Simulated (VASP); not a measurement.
# Adsorption sites of O on Ir(111), part 2 of 7

Aim: adsorption energies of O on the high-symmetry sites of Ir(111), at a coverage of 1/4.

VASP 6.6.1, plane waves and PAW; the level of theory is named at each step.

So far. Step 3 (The bulk reference, job self-consistent run, k-mesh …): The run ends at a pressure of -0.29 GPa.

## Step 4: Surface relaxation

Level of this step: RPBE; plane waves and PAW (Ir) (VASP).

System of this step: Ir(111). The cell holds 12 atoms: 12 Ir. Its edges and angles: a = 5.498 Å, b = 5.498 Å, c = 19.489 Å, α = 90.0°, β = 90.0°, γ = 60.0°. It derives from Ir. 3 layers of fcc Ir, cut at this functional's lattice. Vacuum lies along c.

The free atoms relax, while those held by selective dynamics keep their cut positions.

The input, INCAR:

```
SYSTEM = Ir
PREC = Normal
ENCUT = 440
EDIFF = 1E-05
NELM = 120
ISMEAR = 1
SIGMA = 0.15
LREAL = .FALSE.
ALGO = Fast
GGA = RP
NBANDS = 66
LASPH = .TRUE.
LORBIT = 11
LWAVE = .FALSE.
LCHARG = .FALSE.
KPAR = 4
IBRION = 2
NSW = 40
ISIF = 2
EDIFFG = -0.03
POTIM = 0.4
MAXMIX = 40
IDIPOL = 3
LDIPOL = .TRUE.
DIPOL = 0.5 0.5 0.5
```

The input, POSCAR:

```
Ir
1.0
    5.4979375885      0.0000000000      0.0000000000
    2.7489687943      4.7613536201      0.0000000000
    0.0000000000      0.0000000000     19.4890472432
Ir
12
Selective dynamics
Direct
    0.1666666700      0.1666666700      0.3848315400  F F F
    0.6666666700      0.1666666700      0.3848315400  F F F
    0.1666666700      0.6666666700      0.3848315400  F F F
    0.6666666700      0.6666666700      0.3848315400  F F F
    0.8333333300      0.3333333300      0.5000000000  T T T
    0.3333333300      0.3333333300      0.5000000000  T T T
    0.8333333300      0.8333333300      0.5000000000  T T T
    0.3333333300      0.8333333300      0.5000000000  T T T
    0.0000000000      0.0000000000      0.6151684600  T T T
    0.5000000000      0.0000000000      0.6151684600  T T T
    0.0000000000      0.5000000000      0.6151684600  T T T
    0.5000000000      0.5000000000      0.6151684600  T T T
```

The input, KPOINTS:

```
Automatic mesh
0
Gamma
6 6 1
0 0 0
```

PAW data sets: Ir (PBE family, release 64).

Started as:

```
> mpirun -np 4 vasp_std
```

Output:

```text
[banner, memory and clock lines left out]
running    4 mpi-ranks, on    1 nodes
 distrk:  each k-point on    1 cores,    4 groups
 distr:  one band on    1 cores,    1 groups

 POSCAR found type information on POSCAR Ir
 POSCAR found :  1 types and      12 ions
 [... a notice as in an earlier step ...]

 LDA part: xc-table for (Slater+PW92), standard interpolation
 POSCAR, INCAR and KPOINTS ok, starting setup
 FFT: planning ... GRIDC
 FFT: planning ... GRID_SOFT
 FFT: planning ... GRID
 WAVECAR not read
 entering main loop
       N       E                     dE             d eps       ncg     rms          rms(c)
DAV:   1     0.940678479742E+03    0.94068E+03   -0.39663E+04   924   0.122E+03
DAV:   2     0.128495956463E+02   -0.92783E+03   -0.86486E+03   938   0.403E+02
DAV:   3    -0.889220429716E+02   -0.10177E+03   -0.93296E+02  1232   0.115E+02
DAV:   4    -0.970166664572E+02   -0.80946E+01   -0.74053E+01  1344   0.321E+01
DAV:   5    -0.974606634449E+02   -0.44400E+00   -0.42042E+00  1424   0.577E+00    0.392E+01
RMM:   6    -0.920018305939E+02    0.54588E+01   -0.11136E+01   934   0.205E+01    0.174E+01
RMM:   7    -0.954160637712E+02   -0.34142E+01   -0.17595E+01   997   0.169E+01    0.176E+01
RMM:   8    -0.912309790340E+02    0.41851E+01   -0.48948E+00   948   0.126E+01    0.449E+00
RMM:   9    -0.941143044806E+02   -0.28833E+01   -0.22785E+00  1054   0.474E+00    0.158E+01
RMM:  10    -0.912286046260E+02    0.28857E+01   -0.70286E-01   961   0.379E+00    0.121E+00
RMM:  11    -0.912331456601E+02   -0.45410E-02   -0.31955E-01  1081   0.167E+00    0.978E-01
RMM:  12    -0.912378864260E+02   -0.47408E-02   -0.49577E-02  1125   0.699E-01    0.119E+00
RMM:  13    -0.912308422589E+02    0.70442E-02   -0.23276E-02  1183   0.409E-01    0.496E-01
RMM:  14    -0.912278961153E+02    0.29461E-02   -0.85362E-03  1045   0.379E-01    0.121E-01
RMM:  15    -0.912281082166E+02   -0.21210E-03   -0.29085E-03  1140   0.197E-01    0.920E-02
RMM:  16    -0.912279955679E+02    0.11265E-03   -0.91887E-04  1137   0.866E-02    0.614E-02
RMM:  17    -0.912280725975E+02   -0.77030E-04   -0.30673E-04  1110   0.603E-02    0.353E-02
RMM:  18    -0.912282384496E+02   -0.16585E-03   -0.10615E-04   902   0.283E-02    0.993E-03
RMM:  19    -0.912283032706E+02   -0.64821E-04   -0.55862E-05   691   0.222E-02    0.714E-03
RMM:  20    -0.912283667897E+02   -0.63519E-04   -0.26693E-05   584   0.189E-02    0.625E-03
RMM:  21    -0.912283873724E+02   -0.20583E-04   -0.84627E-06   538   0.118E-02    0.405E-03
RMM:  22    -0.912284069293E+02   -0.19557E-04   -0.58557E-06   523   0.133E-02    0.775E-03
RMM:  23    -0.912284232895E+02   -0.16360E-04   -0.57298E-06   533   0.915E-03    0.352E-03
RMM:  24    -0.912284403744E+02   -0.17085E-04   -0.10228E-06   446   0.691E-03    0.563E-03
RMM:  25    -0.912284525134E+02   -0.12139E-04   -0.14571E-06   423   0.542E-03    0.209E-03
RMM:  26    -0.912284590717E+02   -0.65583E-05   -0.86601E-07   312   0.397E-03
   1 F= -.91228459E+02 E0= -.91230820E+02  d E =-.912285E+02
 curvature:   0.00 expect dE= 0.000E+00 dE for cont linesearch  0.000E+00
 trial: gam= 0.00000 g(F)=  0.671E-01 g(S)=  0.000E+00 ort = 0.000E+00 (trialstep = 0.100E+01)
 search vector abs. value=  0.671E-01
 bond charge predicted
       N       E                     dE             d eps       ncg     rms          rms(c)
DAV:   1    -0.912727938395E+02   -0.44341E-01   -0.11356E+01   952   0.104E+01    0.738E-01
RMM:   2    -0.912833772626E+02   -0.10583E-01   -0.12739E-01   927   0.210E+00    0.803E-01
RMM:   3    -0.912860099288E+02   -0.26327E-02   -0.48686E-02  1185   0.911E-01    0.479E-01
RMM:   4    -0.912840940676E+02    0.19159E-02   -0.61322E-03   982   0.300E-01    0.447E-01
RMM:   5    -0.912842330400E+02   -0.13897E-03   -0.47026E-03   955   0.369E-01    0.229E-01
RMM:   6    -0.912843987787E+02   -0.16574E-03   -0.18652E-03   995   0.211E-01    0.135E-01
RMM:   7    -0.912848328985E+02   -0.43412E-03   -0.48700E-04  1021   0.731E-02    0.128E-01
RMM:   8    -0.912849592167E+02   -0.12632E-03   -0.15806E-04   907   0.391E-02    0.102E-01
RMM:   9    -0.912850086986E+02   -0.49482E-04   -0.46912E-05   655   0.210E-02    0.810E-02
RMM:  10    -0.912850030692E+02    0.56294E-05   -0.23768E-05   553   0.237E-02
   2 F= -.91285003E+02 E0= -.91286985E+02  d E =-.565440E-01
[...]
3 F= -.91326885E+02 E0= -.91328338E+02  d E =-.984259E-01
[...]
4 F= -.91371958E+02 E0= -.91373688E+02  d E =-.450726E-01
[...]
5 F= -.91401986E+02 E0= -.91404095E+02  d E =-.751014E-01
[...]
6 F= -.91402411E+02 E0= -.91404559E+02  d E =-.755260E-01
[...]
7 F= -.91402393E+02 E0= -.91404537E+02  d E =-.755075E-01
 curvature:  -2.10 expect dE=-0.637E-03 dE for cont linesearch -0.296E-04
 ZBRENT: accuracy reached
 trial: gam= 0.04096 g(F)=  0.303E-03 g(S)=  0.000E+00 ort = 0.107E-02 (trialstep = 0.146E+01)
 search vector abs. value=  0.528E-03
 bond charge predicted
       N       E                     dE             d eps       ncg     rms          rms(c)
DAV:   1    -0.914024773810E+02   -0.88138E-04   -0.18842E-01   928   0.134E+00    0.817E-02
RMM:   2    -0.914026112333E+02   -0.13385E-03   -0.15007E-03   927   0.240E-01    0.368E-02
RMM:   3    -0.914026468393E+02   -0.35606E-04   -0.50822E-04  1020   0.101E-01    0.161E-02
RMM:   4    -0.914026737425E+02   -0.26903E-04   -0.14089E-04   994   0.495E-02    0.590E-03
RMM:   5    -0.914026799490E+02   -0.62065E-05   -0.15720E-05   544   0.152E-02
   8 F= -.91402680E+02 E0= -.91404859E+02  d E =-.287420E-03
 trial-energy change:   -0.000287  1 .order   -0.000272   -0.000506   -0.000038
 step:   1.5758(harm=  1.5758)  dis= 0.00000  next Energy=   -91.402666 (dE=-0.273E-03)
 reached required accuracy - stopping structural energy minimisation
```

Wall time 2.9 min (4 MPI ranks of AMD EPYC 9R45, shared host); peak memory 1.5 GiB.

From OUTCAR (step 4):

```text
  LATTYP: Found a hexagonal cell.
 ALAT       =     5.4979375886
 C/A-ratio  =     3.5447923752

 Subroutine GETGRP returns: Found 12 space group operations
 (whereof  6 operations were pure point group operations)

The static configuration has the point symmetry C_3v.
 The point group associated with its full space group is D_3d.

 Found      7 irreducible k-points:

   k-points           NKPTS =      7   k-points in BZ     NKDIM =      7   number of bands    NBANDS=     66

   dimension x,y,z NGX =    28 NGY =   28 NGZ =  100
   dimension x,y,z NGXF=    56 NGYF=   56 NGZF=  200

   ENCUT  =  440.0 eV  32.34 Ry    5.69 a.u.   9.40  9.40 33.33*2*pi/ulx,y,z

   NELECT =     108.0000    total number of electrons

 dipolmoment           0.000000      0.000000     -0.000020 electrons x Angstroem

 E-fermi :  -0.0124

 k-point     1 :       0.0000    0.0000    0.0000
  band No.  band energies     occupation
    ...
     42      -1.1031      2.00000
     43      -1.1031      2.00000
     44      -1.0612      2.00000
     45      -0.3766      2.00318
     46      -0.3766      2.00318
     47       0.3382     -0.00465
     48       0.3382     -0.00465
     49       0.3382     -0.00465
     50       0.4275     -0.00027
     51       0.4694     -0.00005
    ...

 k-point     2 :       0.1667    0.0000    0.0000
  band No.  band energies     occupation
    ...
     45      -0.6223      2.00000
     46      -0.4306      2.00058
     47      -0.4306      2.00058
     48      -0.3525      2.00614
     49      -0.2133      2.06746
     50       0.1725     -0.07090
     51       0.1725     -0.07090
     52       0.2696     -0.02312
     53       0.2747     -0.02092
     54       0.3140     -0.00871
    ...

  Total      -11.7747629    -11.7747629     -0.1971206     -0.0000000     -0.0000000      0.0000000
  in kB      -36.9778710    -36.9778710     -0.6190442     -0.0000000     -0.0000000      0.0000000
  external PRESSURE =     -24.8582621 kB  Pullay stress =       0.0000000 kB

  energy-cutoff  :      440.00
  volume of cell :      510.18
      direct lattice vectors                 reciprocal lattice vectors
     5.497937589  0.000000000  0.000000000     0.181886386 -0.105012154  0.000000000
     2.748968794  4.761353620  0.000000000     0.000000000  0.210024308  0.000000000
     0.000000000  0.000000000 19.489047243     0.000000000  0.000000000  0.051310872

 POSITION                                       TOTAL-FORCE (eV/Angst)
 -----------------------------------------------------------------------------------
      1.37448      0.79356      7.50000        -0.000000      0.000000      0.008910
      4.12345      0.79356      7.50000        -0.000000      0.000000      0.008910
      2.74897      3.17424      7.50000        -0.000000     -0.000000      0.008910
      5.49794      3.17424      7.50000        -0.000000     -0.000000      0.008910
      5.49794      1.58712      9.68238         0.000000      0.000000     -0.006279
      2.74897      1.58712      9.68238         0.000000     -0.000000     -0.006279
      6.87242      3.96779      9.68238         0.000000      0.000000     -0.006279
      4.12345      3.96779      9.68238         0.000000      0.000000     -0.006279
      0.00000      0.00000     11.86420         0.000000     -0.000000     -0.002631
      2.74897      0.00000     11.86420         0.000000     -0.000000     -0.002631
      1.37448      2.38068     11.86420         0.000000     -0.000000     -0.002631
      4.12345      2.38068     11.86420         0.000000     -0.000000     -0.002631
 -----------------------------------------------------------------------------------
    total drift:                               -0.000002     -0.000001      0.010957

  FREE ENERGIE OF THE ION-ELECTRON SYSTEM (eV)
  ---------------------------------------------------
  free  energy   TOTEN  =       -91.4026799490 eV

  energy  without entropy=      -91.4092160721  energy(sigma->0) =      -91.40485866

 vacuum level on the upper side and lower side of the slab         5.170         5.170

 total charge
# of ion       s       p       d       tot
------------------------------------------
    1        0.655   0.558   6.896   8.109
    2        0.655   0.558   6.896   8.109
    3        0.655   0.558   6.896   8.109
    4        0.655   0.558   6.896   8.109
    5        0.657   0.711   6.933   8.301
    6        0.657   0.711   6.933   8.301
    7        0.657   0.711   6.933   8.301
    8        0.657   0.711   6.933   8.301
    9        0.655   0.559   6.896   8.110
   10        0.655   0.559   6.896   8.110
   11        0.655   0.559   6.896   8.110
   12        0.655   0.559   6.896   8.110
--------------------------------------------------
tot          7.870   7.314  82.897  98.081

[... 1 part as in an earlier step ...]

[... 7 further parts left out ...]
```

CONTCAR:

```
Ir
   1.00000000000000
     5.4979375885000001    0.0000000000000000    0.0000000000000000
     2.7489687943000001    4.7613536201000004    0.0000000000000000
     0.0000000000000000    0.0000000000000000   19.4890472432000017
  Ir
    12
Selective dynamics
Direct
     0.1666666699999979    0.1666666699999979    0.3848315400000004   F   F   F
     0.6666666699999979    0.1666666699999979    0.3848315400000004   F   F   F
     0.1666666699999979    0.6666666699999979    0.3848315400000004   F   F   F
     0.6666666699999979    0.6666666699999979    0.3848315400000004   F   F   F
     0.8333333300000021    0.3333333300000021    0.4968111165353153   T   T   T
     0.3333333300000021    0.3333333300000021    0.4968111165353153   T   T   T
     0.8333333300000021    0.8333333300000021    0.4968111165353153   T   T   T
     0.3333333300000021    0.8333333300000021    0.4968111165353153   T   T   T
     0.0000000000000000    0.0000000000000000    0.6087625625284546   T   T   T
     0.5000000000000000    0.0000000000000000    0.6087625625284546   T   T   T
     0.0000000000000000    0.5000000000000000    0.6087625625284546   T   T   T
     0.5000000000000000    0.5000000000000000    0.6087625625284546   T   T   T
```

The run keeps the 6 symmetry operations of its start, so it cannot find a distortion of lower symmetry.

Step by step:

| step | energy less that of the first step (eV) | largest force (eV/Å) |
| --- | --- | --- |
| 1 | 0.0000 | 0.6593 |
| 2 | -0.0565 | 0.4460 |
| 3 | -0.0984 | 0.5564 |
| 4 | -0.1435 | 0.3529 |
| 5 | -0.1735 | 0.0368 |
| 6 | -0.1740 | 0.0372 |
| 7 | -0.1739 | 0.0392 |
| 8 | -0.1742 | 0.0063 |

The atoms that moved most (Å):

| atom | dx | dy | dz | length |
| --- | --- | --- | --- | --- |
| Ir12 | 0.000 | 0.000 | -0.125 | 0.125 |
| Ir11 | 0.000 | 0.000 | -0.125 | 0.125 |
| Ir10 | 0.000 | 0.000 | -0.125 | 0.125 |
| Ir9 | 0.000 | 0.000 | -0.125 | 0.125 |
| Ir8 | 0.000 | 0.000 | -0.062 | 0.062 |
| Ir7 | 0.000 | 0.000 | -0.062 | 0.062 |
| Ir6 | 0.000 | 0.000 | -0.062 | 0.062 |
| Ir5 | 0.000 | 0.000 | -0.062 | 0.062 |

The relaxed structure:

```xyz
12
Lattice="5.4979 0.0000 0.0000 2.7490 4.7614 0.0000 0.0000 0.0000 19.4890" Properties=species:S:1:pos:R:3
Ir    1.3745    0.7936    7.5000
Ir    4.1235    0.7936    7.5000
Ir    2.7490    3.1742    7.5000
Ir    5.4979    3.1742    7.5000
Ir    5.4979    1.5871    9.6824
Ir    2.7490    1.5871    9.6824
Ir    6.8724    3.9678    9.6824
Ir    4.1235    3.9678    9.6824
Ir    0.0000    0.0000   11.8642
Ir    2.7490    0.0000   11.8642
Ir    1.3745    2.3807   11.8642
Ir    4.1235    2.3807   11.8642
```

This step gave:

```yaml
electronic_cycles: 77
electrons: 108
free_energy_toten: -91.4027 eV
energy_at_zero_smearing: -91.4049 eV
fermi_energy: -0.0124 eV
dipole_moment: 0, 0, -2.00e-5 e·Å
```

The run ended after 8 ionic steps, 0.174 eV below its first step, once the forces on the free atoms met EDIFFG = -0.03.

[end of part 2 of 7]

[Lines on the potential files, build, host, timing and source positions are cut from VASP's logs without a mark.]

[Logs are printed without paths, hosts, clocks, repeated set-up lines and the standing remarks that a program may print on its own settings, such as how far it seeks lower states.]

[Hosts, paths, dates, database ids (printed as entryN), source tags and the programs' standing remarks are cut or masked in the printed files.]

[Runs that stopped without an error message from VASP are left out.]

[In band tables of VASP the shares of atoms and orbitals are scaled to a sum of 1 inside the atoms' spheres.]
